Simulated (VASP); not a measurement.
Calculation: LDA (Ceperley-Alder, Perdew-Zunger), VASP's LDA PAW potentials (set 64) (plane waves; VASP).

A VASP calculation is set up with these files.

### INCAR
```
SYSTEM = Si
PREC = Accurate
ENCUT = 500
EDIFF = 1E-6
NELM = 100
ALGO = Normal
LREAL = .FALSE.
LASPH = .TRUE.
ISMEAR = 0
SIGMA = 0.05
LWAVE = .FALSE.
LCHARG = .FALSE.
IBRION = 2
ISIF = 3
NSW = 30
EDIFFG = -0.01
LATTICE_CONSTRAINTS = .FALSE. .FALSE. .TRUE.
```

File POSCAR:
```
Si
1
    3.9433652880     0.0000000000     0.0000000000
    0.0000000000     3.9433652880     0.0000000000
    0.0000000000     0.0000000000     5.2477891178
Si
4
Direct
  0.0000000000   0.0000000000   0.0000000000
  0.5000000000   0.0000000000   0.2500000000
  0.5000000000   0.5000000000   0.5000000000
  0.0000000000   0.5000000000   0.7500000000
```

File KPOINTS:
```
Automatic mesh
0
Gamma
6 6 4
0 0 0
```

POTCAR, in this order: Si (LDA.64 set). Program: vasp_std.

Output

### OUTCAR
```
 ion  position               nearest neighbor table
   1  0.000  0.000  0.000-   2 2.37   4 2.37   4 2.37   2 2.37
   2  0.500  0.000  0.250-   1 2.37   3 2.37   3 2.37   1 2.37
   3  0.500  0.500  0.500-   2 2.37   4 2.37   2 2.37   4 2.37
   4  0.000  0.500  0.750-   1 2.37   3 2.37   1 2.37   3 2.37
  LATTYP: Found a simple tetragonal cell.
 ALAT       =     3.9433652880
 C/A-ratio  =     1.3307894995
 Subroutine PRICEL returns following result:
  LATTYP: Found a body centered tetragonal cell.
 ALAT       =     3.9433652880
 C/A-ratio  =     1.3307894995
 Subroutine GETGRP returns: Found 16 space group operations
The static configuration has the point symmetry D_2d.
 The point group associated with its full space group is D_4h.
The dynamic configuration has the point symmetry D_2d.
 Subroutine INISYM returns: Found 16 space group operations
 Subroutine IBZKPT returns following result:
 Found     30 irreducible k-points:

 Following reciprocal coordinates:
            Coordinates               Weight
  0.000000  0.000000  0.000000      1.000000
  0.166667  0.000000  0.000000      4.000000
  0.333333  0.000000  0.000000      4.000000
  0.500000  0.000000  0.000000      2.000000
  0.166667  0.166667  0.000000      4.000000
  0.333333  0.166667  0.000000      8.000000
  0.500000  0.166667  0.000000      4.000000
  0.333333  0.333333  0.000000      4.000000
  0.500000  0.333333  0.000000      4.000000
  0.500000  0.500000  0.000000      1.000000
  0.000000  0.000000  0.250000      2.000000
  0.166667  0.000000  0.250000      8.000000
  0.333333  0.000000  0.250000      8.000000
  0.500000  0.000000  0.250000      4.000000
  0.166667  0.166667  0.250000      8.000000
  0.333333  0.166667  0.250000     16.000000
  0.500000  0.166667  0.250000      8.000000
  0.333333  0.333333  0.250000      8.000000
...
```

File OSZICAR:
```
       N       E                     dE             d eps       ncg     rms          rms(c)
DAV:   1     0.286556695739E+02    0.28656E+02   -0.57643E+03   720   0.101E+03
DAV:   2    -0.220097170805E+02   -0.50665E+02   -0.46376E+02   972   0.142E+02
DAV:   3    -0.242019683082E+02   -0.21923E+01   -0.21690E+01   920   0.287E+01
DAV:   4    -0.242403631634E+02   -0.38395E-01   -0.38343E-01   880   0.471E+00
DAV:   5    -0.242412900780E+02   -0.92691E-03   -0.92622E-03   924   0.643E-01    0.689E+00
DAV:   6    -0.239010006710E+02    0.34029E+00   -0.16990E-01   812   0.223E+00    0.414E+00
DAV:   7    -0.237453469901E+02    0.15565E+00   -0.33001E-01   812   0.313E+00    0.286E-01
DAV:   8    -0.237455522852E+02   -0.20530E-03   -0.22093E-02   840   0.988E-01    0.976E-02
DAV:   9    -0.237453196820E+02    0.23260E-03   -0.95724E-04   864   0.193E-01    0.832E-02
DAV:  10    -0.237453480097E+02   -0.28328E-04   -0.63786E-05   868   0.586E-02    0.967E-02
DAV:  11    -0.237453469021E+02    0.11076E-05   -0.59397E-06   828   0.175E-02    0.220E-03
DAV:  12    -0.237453469119E+02   -0.97859E-08   -0.68987E-08   512   0.201E-03
   1 F= -.23745347E+02 E0= -.23745143E+02  d E =-.237453E+02
       N       E                     dE             d eps       ncg     rms          rms(c)
DAV:   1    -0.237453922679E+02   -0.45366E-04   -0.60149E-04   812   0.146E-01    0.166E-02
DAV:   2    -0.237453864837E+02    0.57842E-05   -0.22134E-05   852   0.311E-02    0.107E-02
DAV:   3    -0.237453829181E+02    0.35656E-05   -0.71271E-06   808   0.146E-02    0.240E-03
DAV:   4    -0.237453829221E+02   -0.39961E-08   -0.20571E-07   444   0.342E-03
   2 F= -.23745383E+02 E0= -.23745183E+02  d E =-.360103E-04
```

### OUTCAR
```
------------------------ aborting loop because EDIFF is reached ----------------------------------------
  FORCE on cell =-STRESS in cart. coord.  units (eV):
  Direction    XX          YY          ZZ          XY          YZ          ZX
  --------------------------------------------------------------------------------------
  Total       -2.3951931     -2.3951931     -0.0151083      0.0000000      0.0000000      0.0000000
  in kB      -47.0659837    -47.0659837     -0.2968816      0.0000000      0.0000000      0.0000000
  external PRESSURE =     -31.4762830 kB  Pullay stress =       0.0000000 kB
  volume of cell :       81.53
      direct lattice vectors                 reciprocal lattice vectors
     3.943365288  0.000000000  0.000000000     0.253590506  0.000000000  0.000000000
     0.000000000  3.943365288  0.000000000     0.000000000  0.253590506  0.000000000
     0.000000000  0.000000000  5.243363398     0.000000000  0.000000000  0.190717279
 POSITION                                       TOTAL-FORCE (eV/Angst)
 -----------------------------------------------------------------------------------
      0.00000      3.94337      0.00000        -0.000000      0.000000      0.000000
      1.97168      0.00000      1.31084        -0.000000     -0.000000     -0.000000
      1.97168      1.97168      2.62168         0.000000      0.000000      0.000000
      3.94337      1.97168      3.93252        -0.000000     -0.000000      0.000000
 -----------------------------------------------------------------------------------
    total drift:                               -0.000000     -0.000000     -0.000000
  FREE ENERGIE OF THE ION-ELECTRON SYSTEM (eV)
  ---------------------------------------------------
  free  energy   TOTEN  =       -23.7453829221 eV

  energy  without entropy=      -23.7449831187  energy(sigma->0) =      -23.74518302

 reached required accuracy - stopping structural energy minimisation
```
(Selected blocks of OUTCAR.)

CONTCAR:
```
Si
   1.00000000000000
     3.9433652879999999    0.0000000000000000    0.0000000000000000
     0.0000000000000000    3.9433652879999999    0.0000000000000000
     0.0000000000000000    0.0000000000000000    5.2433633977875278
  Si
     4
Direct
     0.0000000000000000    1.0000000000000000    0.0000000000000000
     0.5000000000000000    0.0000000000000000    0.2500000000000000
     0.5000000000000000    0.5000000000000000    0.5000000000000000
     1.0000000000000000    0.5000000000000000    0.7500000000000000
```

The compound is Si in the diamond structure. This cell is bulk Si strained like an epitaxial film (no surfaces), held at a nominal in-plane strain of +3 % and +3 %, with only c relaxed. The 6×6×4 mesh is coarse and samples the in-plane and out-of-plane directions differently, and on it a conduction band is partly filled. The relaxed c and the stress are therefore not converged with the k-mesh, and the small change in c from the start shouldn't be read as physical. Symmetry was kept, so distortions that lower it aren't found.
